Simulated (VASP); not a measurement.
Computed with revTPSS meta-GGA, VASP's PBE PAW potentials (set 64) (plane waves; VASP).

VASP ran on this input.

KPOINTS:
```
Automatic mesh
0
Gamma
1 1 1
0 0 0
```

**POSCAR**
```
Hg atom
1
   12.0000000000     0.0000000000     0.0000000000
    0.0000000000    12.5000000000     0.0000000000
    0.0000000000     0.0000000000    13.0000000000
Hg
1
Direct
  0.0000000000   0.0000000000   0.0000000000
```

INCAR:
```
# general
SYSTEM  = Hg atom
PREC    = Normal
ENCUT   = 520   # plane-wave cut-off (eV)
LREAL   = .FALSE.
LASPH   = .TRUE.
ISYM    = 0

# electronic loop
EDIFF   = 1E-6   # SCF stop (eV)
NELM    = 200   # most electronic steps
ALGO    = All   # all-band CG
LMAXMIX = 6
LMIXTAU = .TRUE.

# smearing
ISMEAR  = 0
SIGMA   = 0.01   # width (eV)

# functional
METAGGA = RTPSS

# spin
ISPIN   = 2   # spin-polarised
MAGMOM  = 0
NUPDOWN = 0

# output
LWAVE   = .FALSE.
LCHARG  = .FALSE.
LORBIT  = 10
```

POTCAR, in this order: Hg (PBE.64 set). Program: vasp_gam. Read from the step before: WAVECAR.

Output of the run:

### OSZICAR
```
       N       E                     dE             d eps       ncg     rms           ort
SDA:   1     0.426585162019E+02    0.42659E+02    0.00000E+00    10   0.188E-01   0.000E+00
CGA:   2     0.426541801384E+02   -0.43361E-02   -0.43385E-02    10   0.721E-02  -0.909E-04
CGA:   3     0.426520502542E+02   -0.21299E-02   -0.21368E-02    10   0.548E-03   0.664E-04
CGA:   4     0.426518464526E+02   -0.20380E-03   -0.23881E-03    10   0.152E-03  -0.960E-04
CGA:   5     0.426518089011E+02   -0.37551E-04   -0.37541E-04    10   0.286E-04  -0.108E-05
CGA:   6     0.426518022048E+02   -0.66963E-05   -0.67340E-05    10   0.494E-05   0.221E-05
SDA:   7     0.426518005653E+02   -0.16396E-05   -0.28702E-05    10   0.366E-05  -0.331E-05
CGA:   8     0.426517995439E+02   -0.10213E-05   -0.10203E-05    10   0.230E-06   0.114E-06
CGA:   9     0.426517994731E+02   -0.70796E-07   -0.69316E-07    10   0.347E-07   0.565E-07
   1 F= 0.42651799E+02 E0= 0.42651799E+02  d E =-.368062E-17  mag=     0.0000
```

File OUTCAR:
```
------------------------ aborting loop because EDIFF is reached ----------------------------------------
  FORCE on cell =-STRESS in cart. coord.  units (eV):
  Direction    XX          YY          ZZ          XY          YZ          ZX
  --------------------------------------------------------------------------------------
  Total       -0.0057916     -0.0042062     -0.0067747     -0.0000000      0.0000010     -0.0000002
  in kB       -0.0047586     -0.0034559     -0.0055663     -0.0000000      0.0000008     -0.0000002
  external PRESSURE =      -0.0045936 kB  Pullay stress =       0.0000000 kB
  volume of cell :     1950.00
      direct lattice vectors                 reciprocal lattice vectors
    12.000000000  0.000000000  0.000000000     0.083333333  0.000000000  0.000000000
     0.000000000 12.500000000  0.000000000     0.000000000  0.080000000  0.000000000
     0.000000000  0.000000000 13.000000000     0.000000000  0.000000000  0.076923077
 POSITION                                       TOTAL-FORCE (eV/Angst)
 -----------------------------------------------------------------------------------
      0.00000      0.00000      0.00000        -0.000000     -0.000000      0.000000
 -----------------------------------------------------------------------------------
    total drift:                               -0.000000     -0.000000      0.000000
  FREE ENERGIE OF THE ION-ELECTRON SYSTEM (eV)
  ---------------------------------------------------
  free  energy   TOTEN  =        42.6517994731 eV

  energy  without entropy=       42.6517994731  energy(sigma->0) =       42.65179947

 total charge

# of ion       s       p       d       tot
------------------------------------------
    1        1.077   0.000   9.360  10.437

 magnetization (x)

# of ion       s       p       d       tot
------------------------------------------
    1       -0.000   0.000  -0.000  -0.000
```
(Selected blocks of OUTCAR.)

The atom is in its closed-shell ground state, 5d10 6s2, with no moment.

The cell is a free atom in a box.
